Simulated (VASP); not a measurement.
ZnO (wurtzite): the LDA gap over mesh and path against the volume, where the cells from 10.396 to 11.424 Å³/atom share one shape (c/a) and one set of fractional positions, and those at other volumes have their own relaxed shape and positions; LDA's own equilibrium is at 11.424 Å³/atom. VASP (PAW), 520 eV cut-off, 9×9×5 Γ-centred mesh, Gaussian smearing of 0.050 eV, potentials Zn O.  Fit the value as a straight line in ln V.

| V (Å³/atom) | LDA gap over mesh and path (eV) |
|---|---|
| 10.396 | 0.947 |
| 10.739 | 0.896 |
| 11.081 | 0.846 |
| 11.424 | 0.797 |
| 11.767 | 0.748 |
| 12.109 | 0.702 |

Question: Fit the rows as the text says and predict the value at 10.053.

Answer: The slope against ln V is -1.61 eV, the volume deformation potential of this gap. The line misses the rows by up to 0.001 and gives 1.002 at 10.053. The run gave 0.994, -0.008 from the line. Its cell had relaxed to a larger c/a than those of the rows, so this small miss can't be read as the curvature of the gap with volume alone.

Left out are failed runs and those whose mesh is unfit for this quantity.

The compound is ZnO in the wurtzite structure.
